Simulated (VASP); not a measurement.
## NbO₂ (relaxed from the layer:2H-MoS2 structure): computed properties

Calculation: PBEsol GGA, VASP's PBE PAW potentials (set 64) (plane waves; VASP).

* **space group**: P-6m2 (187)
* **cell**: a = 2.947 Å, b = 2.947 Å, c = 14.774 Å, α = 90.00°, β = 90.00°, γ = 120.00°
* **band gap (over mesh and band path)**: none (metal, semimetal or under 0.01 eV)

```cif
data_NbO2
_chemical_formula_sum 'Nb1 O2'
_space_group_name_H-M_alt 'P 1'
_space_group_IT_number 1
_cell_length_a 2.94663
_cell_length_b 2.94663
_cell_length_c 14.77375
_cell_angle_alpha 90.000
_cell_angle_beta 90.000
_cell_angle_gamma 120.000
loop_
_space_group_symop_operation_xyz
  'x, y, z'
loop_
_atom_site_label
_atom_site_type_symbol
_atom_site_fract_x
_atom_site_fract_y
_atom_site_fract_z
_atom_site_occupancy
Nb1 Nb 0.66667 0.33333 0.50000 1
O1 O 0.33333 0.66667 0.42082 1
O2 O 0.33333 0.66667 0.57918 1
```

The cell holds vacuum, so volume and density refer to the whole cell. The cell holds a wide vacuum, so values per volume refer to the whole cell.

The cell is a hypothetical single sheet with vacuum, built from a generated structure, not the known bulk oxide NbO₂. Its length c is set by the vacuum and is no property of the sheet. No magnetic order was set. Nb⁴⁺ has one d electron, so a spin-polarized state could be lower in energy and could have a gap.
